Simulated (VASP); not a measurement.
These are LDA (Ceperley-Alder, Perdew-Zunger), VASP's LDA PAW potentials (set 64) (plane waves; VASP 6.6.1) values and carry that method's errors.

VASP input:

### POSCAR
```
RuSi
1.0
  4.6644854221   0.0000000000   0.0000000000
  0.0000000000   4.6644854221   0.0000000000
  0.0000000000   0.0000000000   4.6644854221
Si Ru
4 4
Cartesian
  0.7550695781   1.5771731330   3.0873122891
  3.0873122891   0.7550695781   1.5771731330
  3.9094158440   3.9094158440   3.9094158440
  1.5771731330   3.0873122891   0.7550695781
  4.0526136060   2.9441145271   1.7203708950
  1.7203708950   4.0526136060   2.9441145271
  0.6118718161   0.6118718161   0.6118718161
  2.9441145271   1.7203708950   4.0526136060
```

**KPOINTS**
```
Automatic mesh
0
Gamma
  5 5 5
0 0 0
```

**INCAR**
```
SYSTEM = RuSi
PREC = Accurate; ENCUT = 400; LREAL = .False.
LASPH = .True.
EDIFF = 1E-6; NELM = 100; ALGO = Normal
LMAXMIX = 4
ISMEAR = 0; SIGMA = 0.05
IBRION = 2; NSW = 60; ISIF = 3
EDIFFG = -0.02
LWAVE = .False.; LCHARG = .False.
```

POTCAR, in this order: Si Ru_pv (LDA.64 set). Program: vasp_std.

Output of the run:

**OSZICAR**
```
       N       E                     dE             d eps       ncg     rms          rms(c)
DAV:   1     0.634095056485E+03    0.63410E+03   -0.35651E+04  1050   0.140E+03
DAV:   2    -0.405907091879E+02   -0.67469E+03   -0.65816E+03  1003   0.440E+02
DAV:   3    -0.746287101867E+02   -0.34038E+02   -0.33299E+02  1137   0.895E+01
DAV:   4    -0.753514499335E+02   -0.72274E+00   -0.72094E+00  1132   0.125E+01
DAV:   5    -0.753666193341E+02   -0.15169E-01   -0.15166E-01  1238   0.176E+00    0.350E+01
DAV:   6    -0.727181072110E+02    0.26485E+01   -0.20347E+01  1078   0.259E+01    0.809E+00
DAV:   7    -0.722823607178E+02    0.43575E+00   -0.27917E+00  1075   0.938E+00    0.799E+00
DAV:   8    -0.721580084057E+02    0.12435E+00   -0.42555E-01  1038   0.348E+00    0.726E-01
DAV:   9    -0.721561302544E+02    0.18782E-02   -0.18446E-02  1190   0.659E-01    0.448E-01
DAV:  10    -0.721553630076E+02    0.76725E-03   -0.26277E-03  1073   0.333E-01    0.136E-01
DAV:  11    -0.721553394954E+02    0.23512E-04   -0.26022E-04  1113   0.840E-02    0.570E-02
DAV:  12    -0.721553390727E+02    0.42268E-06   -0.15993E-05  1105   0.236E-02    0.134E-02
DAV:  13    -0.721553382718E+02    0.80087E-06   -0.37096E-06   884   0.117E-02
   1 F= -.72155338E+02 E0= -.72155334E+02  d E =-.721553E+02
```

OUTCAR:
```
------------------------ aborting loop because EDIFF is reached ----------------------------------------
  FORCE on cell =-STRESS in cart. coord.  units (eV):
  Direction    XX          YY          ZZ          XY          YZ          ZX
  --------------------------------------------------------------------------------------
  Total        0.0063812      0.0063812      0.0063812     -0.0000000     -0.0000000     -0.0000000
  in kB        0.1007406      0.1007406      0.1007406     -0.0000000     -0.0000000     -0.0000000
  external PRESSURE =       0.1007406 kB  Pullay stress =       0.0000000 kB
  volume of cell :      101.49
      direct lattice vectors                 reciprocal lattice vectors
     4.664485422  0.000000000  0.000000000     0.214385920  0.000000000  0.000000000
     0.000000000  4.664485422  0.000000000     0.000000000  0.214385920  0.000000000
     0.000000000  0.000000000  4.664485422     0.000000000  0.000000000  0.214385920
 POSITION                                       TOTAL-FORCE (eV/Angst)
 -----------------------------------------------------------------------------------
      0.75507      1.57717      3.08731        -0.009516      0.009516     -0.009516
      3.08731      0.75507      1.57717        -0.009516     -0.009516      0.009516
      3.90942      3.90942      3.90942         0.009516      0.009516      0.009516
      1.57717      3.08731      0.75507         0.009516     -0.009516     -0.009516
      4.05261      2.94411      1.72037         0.000028     -0.000028      0.000028
      1.72037      4.05261      2.94411         0.000028      0.000028     -0.000028
      0.61187      0.61187      0.61187        -0.000028     -0.000028     -0.000028
      2.94411      1.72037      4.05261        -0.000028      0.000028      0.000028
 -----------------------------------------------------------------------------------
    total drift:                                0.000000      0.000001      0.000000
  FREE ENERGIE OF THE ION-ELECTRON SYSTEM (eV)
  ---------------------------------------------------
  free  energy   TOTEN  =       -72.1553382718 eV

  energy  without entropy=      -72.1553292324  energy(sigma->0) =      -72.15533375

 reached required accuracy - stopping structural energy minimisation
```
(Selected blocks of OUTCAR.)

The compound is RuSi in the B20 structure. It was relaxed first. The start is the result of an earlier pass.
